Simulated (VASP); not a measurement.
# Mn3Sn2Cl (P6/mmm) in VASP: reference runs

Reference runs on Mn3Sn2Cl: the cell as given.

Program: VASP 6.6.1. These are calculated values, not measurements. Logs are shortened: lines on timing, memory, paths and dates and some standing lists are left out, and cuts for length are marked.

### Step 1. The crystal as given

Symmetry: P6/mmm, No. 191, hexagonal system. Conventional cell: a = 6.165 Å, b = 6.165 Å, c = 3.505 Å, α = 90.00°, β = 90.00°, γ = 120.00°. Mn (site symmetry mmm) has 4 Sn at 2.50 Å as nearest neighbours. Around Sn (site symmetry -6m2) lie 6 Mn at 2.50 Å. Cl (site symmetry 6/mmm) has 2 Cl at 3.51 Å and 12 Mn at 3.55 Å and 6 Sn at 3.56 Å as nearest neighbours.

The cell was built by a generator and needn't be a form met in nature.

### Step 2. Single point, PBE, collinear spin, ferromagnetic start

File INCAR:

```
SYSTEM = Mn3Sn2Cl
PREC = Accurate
ENCUT = 520
EDIFF = 1E-7
ISMEAR = -1
SIGMA = 0.05
LREAL = .False.
LASPH = .True.
NELM = 120
ALGO = Normal
ISIF = 2
LWAVE = .False.
LCHARG = .True.
ISPIN = 2
MAGMOM = 4 4 4 0 0 0
LORBIT = 11
LMAXMIX = 4
GGA = PE
LELF = .True.
LVHAR = .True.
NBANDS = 50
```

File KPOINTS:

```
Automatic mesh
0
Gamma
  5 5 8
  0 0 0
```

File POSCAR:

```
Mn3Sn2Cl
1.0
    6.1651726200      0.0000000000      0.0000000000
   -3.0825863100      5.3391961100      0.0000000000
    0.0000000000      0.0000000000      3.5053764800
Mn Sn Cl
3 2 1
Direct
    0.5000000000      0.0000000000      0.5000000000
    0.5000000000      0.5000000000      0.5000000000
    0.0000000000      0.5000000000      0.5000000000
    0.3333333300      0.6666666700      0.0000000000
    0.6666666700      0.3333333300      0.0000000000
    0.0000000000      0.0000000000      0.0000000000
```

Potentials or basis: VASP PAW PBE potentials, release 64 (Mn_pv, Sn_d, Cl).

On the command line:

```
cat potpaw_PBE.64/Mn_pv/POTCAR potpaw_PBE.64/Sn_d/POTCAR potpaw_PBE.64/Cl/POTCAR > POTCAR
mpirun -np 1 vasp_std > vasp.out
```

OUTCAR:

```text
SYSTEM = Mn3Sn2Cl
   PREC = Accurate
   ENCUT = 520
   EDIFF = 1E-7
   ISMEAR = -1
   LREAL = .False.
   LASPH = .True.
   NELM = 120
   ISIF = 2
   ISPIN = 2
   LORBIT = 11
   GGA = PE

 ion  position               nearest neighbor table
   1  0.500  0.000  0.500-   4 2.50   5 2.50   4 2.50   5 2.50   2 3.08   3 3.08   2 3.08   3 3.08

   2  0.500  0.500  0.500-   4 2.50   5 2.50   4 2.50   5 2.50   3 3.08   3 3.08   1 3.08   1 3.08

   3  0.000  0.500  0.500-   4 2.50   5 2.50   4 2.50   5 2.50   2 3.08   2 3.08   1 3.08   1 3.08

   4  0.333  0.667  0.000-   3 2.50   3 2.50   1 2.50   1 2.50   2 2.50   2 2.50   5 3.56   5 3.56
                             5 3.56
   5  0.667  0.333  0.000-   3 2.50   3 2.50   1 2.50   1 2.50   2 2.50   2 2.50   4 3.56   4 3.56
                             4 3.56
   6  0.000  0.000  0.000-

  LATTYP: Found a hexagonal cell.
 ALAT       =     6.1651726200
 C/A-ratio  =     0.5685771828

  Lattice vectors:

 A1 = (   6.1651726200,   0.0000000000,   0.0000000000)
 A2 = (  -3.0825863100,   5.3391961100,   0.0000000000)
 A3 = (   0.0000000000,   0.0000000000,   3.5053764800)

Analysis of symmetry for initial positions (statically):
=====================================================================
 Subroutine PRICEL returns:
 Original cell was already a primitive cell.

 Routine SETGRP: Setting up the symmetry group for a
 hexagonal supercell.

 Subroutine GETGRP returns: Found 24 space group operations
 (whereof 24 operations were pure point group operations)
 out of a pool of 24 trial point group operations.

The static configuration has the point symmetry D_6h.

Analysis of symmetry for dynamics (positions and initial velocities):
=====================================================================
 Subroutine PRICEL returns:
 Original cell was already a primitive cell.

 Routine SETGRP: Setting up the symmetry group for a
 hexagonal supercell.

 Subroutine GETGRP returns: Found 24 space group operations
 (whereof 24 operations were pure point group operations)
 out of a pool of 24 trial point group operations.

The dynamic configuration has the point symmetry D_6h.

Analysis of structural, dynamic, and magnetic symmetry:
=====================================================================
 Subroutine PRICEL returns:
 Original cell was already a primitive cell.

 Routine SETGRP: Setting up the symmetry group for a
 hexagonal supercell.

 Subroutine GETGRP returns: Found 24 space group operations
 (whereof 24 operations were pure point group operations)
 out of a pool of 24 trial point group operations.

The overall configuration has the point symmetry D_6h.

 Subroutine INISYM returns: Found 24 space group operations
 (whereof 24 operations are pure point group operations),
 and found     1 'primitive' translations

----------------------------------------------------------------------------------------

                                     Primitive cell

  volume of cell :     115.3867

  direct lattice vectors                    reciprocal lattice vectors
     6.165172620  0.000000000  0.000000000     0.162201460  0.093647057  0.000000000
    -3.082586310  5.339196110  0.000000000     0.000000000  0.187294113  0.000000000
     0.000000000  0.000000000  3.505376480     0.000000000  0.000000000  0.285276063

  length of vectors
     6.165172620  6.165172622  3.505376480     0.187294113  0.187294113  0.285276063

  position of ions in fractional coordinates (direct lattice)
     0.500000000  0.000000000  0.500000000
     0.500000000  0.500000000  0.500000000
     0.000000000  0.500000000  0.500000000
     0.333333330  0.666666670  0.000000000
     0.666666670  0.333333330  0.000000000
     0.000000000  0.000000000  0.000000000

  ion indices of the primitive-cell ions
   primitive index   ion index
                 1           1
                 2           2
                 3           3
                 4           4
                 5           5
                 6           6

----------------------------------------------------------------------------------------

 KPOINTS: Automatic mesh

Automatic generation of k-mesh.
 Grid dimensions read from file:
 generate k-points for:    5    5    8

 Generating k-lattice:

  Cartesian coordinates                     Fractional coordinates (reciprocal lattice)
[... 45 lines left out ...]
   dimension x,y,z NGXF=    96 NGYF=   96 NGZF=   56
   ions per type =               3   2   1
   NGX,Y,Z   is equivalent  to a cutoff of  12.94, 12.94, 13.28 a.u.
   NGXF,Y,Z  is equivalent  to a cutoff of  25.89, 25.89, 26.56 a.u.
 SYSTEM =  Mn3Sn2Cl
   PREC   = accura    normal or accurate (medium, high low for compatibility)
   ISTART =      0    job   : 0-new  1-cont  2-samecut
   ICHARG =      2    charge: 1-file 2-atom 10-const
   ISPIN  =      2    spin polarized calculation?
   LNONCOLLINEAR =      F non collinear calculations
   LSORBIT =      F    spin-orbit coupling
   LASPH  =      T    aspherical Exc in radial PAW
   ENCUT  =  520.0 eV  38.22 Ry    6.18 a.u.  11.46 11.46  6.52*2*pi/ulx,y,z
   NELM   =    120;   NELMIN=  2; NELMDL= -5     # of ELM steps
   EDIFF  = 0.1E-06   stopping-criterion for ELM
   LREAL  =      F    real-space projection
   EDIFFG = 0.1E-05   stopping-criterion for IOM
   NSW    =      0    number of steps for IOM
   IBRION =     -1    ionic relax: 0-MD 1-quasi-New 2-CG
   NFREE  =      0    steps in history (QN), initial steepest desc. (CG)
   ISIF   =      2    stress and relaxation
   ISYM   =      2    0-nonsym 1-usesym 2-fastsym
   POTIM  = 0.5000    time-step for ionic-motion
   TEBEG  =    0.0;   TEEND  =   0.0 temperature during run
   PSTRESS=    0.0 pullay stress
   NELECT =      74.0000    total number of electrons
   NUPDOWN=      -1.0000    fix difference up-down
   EMIN   =  10.00;   EMAX   =-10.00  energy-range for DOS
   EFERMI =   0.00;   METHOD = LEGACY
   ISMEAR =    -1;   SIGMA  =   0.05  broadening in eV -4-tet -1-fermi 0-gaus
   EFERMI_NEDOS =   21; number of points for ismear=-14 and -15
   IALGO  =     38    algorithm
   IMIX   =      4    mixing-type and parameters
     AMIX     =   0.40;   BMIX     =  1.00
     AMIX_MAG =   1.60;   BMIX_MAG =  1.00
  volume/ion in A,a.u.               =      19.23       129.78
  Fermi-wavevector in a.u.,A,eV,Ry     =   1.411779  2.667876 27.118055  1.993121
  Thomas-Fermi vector in A             =   2.533596
   LORBIT       =     11    0 simple, 1 ext, 2 COOP (PROOUT), +10 PAW based schemes
   GGA     = PE    functional components
   LHFCALC =     F    Hartree Fock is set to
   AEXX    =    0.0000 exact exchange contribution
   IVDW    =     0    specifies the selected vdW correction
   LEPSILON=     F    determine dielectric tensor
   LRPA    =     F    only Hartree local field effects (RPA)
 spin polarized calculation
  energy-cutoff  :      520.00
  volume of cell :      115.39
 maximum number of plane-waves:      3146
 NGX is ok and might be reduce to    48
   NGX = 23   NGY = 23   NGZ = 13

 number of electron      74.0000056 magnetization      10.8415425

 number of electron      74.0000060 magnetization       9.9539520

 Free energy of the ion-electron system (eV)
  ---------------------------------------------------
  ext. energy  EPLUGINS =         0.00000000
  ---------------------------------------------------
  free energy    TOTEN  =       -32.84145189 eV

  energy without entropy =      -32.80226886  energy(sigma->0) =      -32.82186038

 E-fermi :   6.9773     XC(G=0): -10.7837

 val. band max:        6.9746058932   @ k =   0.2000   0.0000   0.0000
 cond. band min:       6.9970461554   @ k =   0.2000   0.2000   0.3750
 fundamental gap:      0.0224402622
 Fermi energy:         6.9773459289

 spin component 1

 k-point     1 :       0.0000    0.0000    0.0000
  band No.  band energies     occupation
      1     -42.6073      1.00000
      2     -42.6073      1.00000
      3     -42.5884      1.00000
      4     -42.4104      1.00000
      5     -42.4064      1.00000
      6     -42.4064      1.00000
[... 1237 lines left out ...]
     48      11.7554      0.00000
     49      12.3762      0.00000

 [... further k-points ...]

 spin component 2

 k-point     1 :       0.0000    0.0000    0.0000
  band No.  band energies     occupation
      1     -39.1814      1.00000
      2     -39.1312      1.00000
      3     -39.1265      1.00000
      4     -39.1265      1.00000
      5     -39.1185      1.00000
      6     -39.1185      1.00000
[... 1237 lines left out ...]
     48      13.0810      0.00000
     49      13.1631      0.00000

 [... further k-points ...]

 [bands above 49 left out]

------------------------ aborting loop because EDIFF is reached ----------------------------------------

  FORCE on cell =-STRESS in cart. coord.  units (eV):
  Direction    XX          YY          ZZ          XY          YZ          ZX
  --------------------------------------------------------------------------------------
  -------------------------------------------------------------------------------------
  Total        7.8044250      7.8044250     19.3796222      0.0000000      0.0000000     -0.0000000
  in kB      108.3666664    108.3666665    269.0915785      0.0000000      0.0000000     -0.0000000
  external PRESSURE =     161.9416372 kB  Pullay stress =       0.0000000 kB

 VOLUME and BASIS-vectors are now :
 -----------------------------------------------------------------------------
  energy-cutoff  :      520.00
  volume of cell :      115.39
      direct lattice vectors                 reciprocal lattice vectors
     6.165172620  0.000000000  0.000000000     0.162201460  0.093647057  0.000000000
    -3.082586310  5.339196110  0.000000000     0.000000000  0.187294113  0.000000000
     0.000000000  0.000000000  3.505376480     0.000000000  0.000000000  0.285276063

 POSITION                                       TOTAL-FORCE (eV/Angst)
 -----------------------------------------------------------------------------------
      3.08259      0.00000      1.75269         0.000000      0.000000      0.000000
      1.54129      2.66960      1.75269         0.000000      0.000000      0.000000
     -1.54129      2.66960      1.75269         0.000000      0.000000      0.000000
     -0.00000      3.55946      0.00000        -0.000000      0.000000      0.000000
      3.08259      1.77973      0.00000         0.000000      0.000000      0.000000
      0.00000      0.00000      0.00000         0.000000      0.000000      0.000000
 -----------------------------------------------------------------------------------
    total drift:                               -0.000000      0.000000     -0.000000

  FREE ENERGIE OF THE ION-ELECTRON SYSTEM (eV)
  ---------------------------------------------------
  free  energy   TOTEN  =       -32.8414518928 eV

  energy  without entropy=      -32.8022688637  energy(sigma->0) =      -32.82186038

 total charge

# of ion       s       p       d       tot
------------------------------------------
    1        0.301   6.224   5.170  11.695
    2        0.301   6.224   5.170  11.695
    3        0.301   6.224   5.170  11.695
    4        1.184   1.527  10.040  12.751
    5        1.184   1.527  10.040  12.751
    6        1.616   3.439   0.000   5.055
--------------------------------------------------
tot          4.885  25.167  35.590  65.642

 magnetization (x)

# of ion       s       p       d       tot
------------------------------------------
    1        0.037   0.016   3.153   3.206
    2        0.037   0.016   3.153   3.206
    3        0.037   0.016   3.153   3.206
    4       -0.035  -0.174   0.028  -0.181
    5       -0.035  -0.174   0.028  -0.181
    6        0.006   0.086   0.000   0.092
--------------------------------------------------
tot          0.048  -0.214   9.514   9.348
```

Wall time 5.8 min (1 thread of Intel Xeon Platinum 8488C (Sapphire Rapids), shared host); peak memory 0.43 GiB.

Results:

| Item | Value |
| --- | --- |
| Free energy | -32.8415 eV |
| Pressure | 16.2 GPa |
| Band gap on the k mesh | none (metal or under the smearing width) |
| Net moment | 9.95 μB per cell |
| Site moments | Mn +3.21; Sn -0.18; Cl +0.09 μB |
| Valence electrons inside the program's atomic spheres | Mn 11.70; Sn 12.75; Cl 5.05 |

Caveat: so large a pressure means that the cell lies far from this level's equilibrium, or that cutoff or potentials fall short; semilocal functionals often make such compounds metallic where correlation or magnetic order opens a gap, which also shifts bond lengths; only a ferromagnetic start was run, and an antiferromagnetic order may lie lower in energy. With open d or f shells a metallic result of PBE can be an artefact of self-interaction; +U or a hybrid may open a gap.
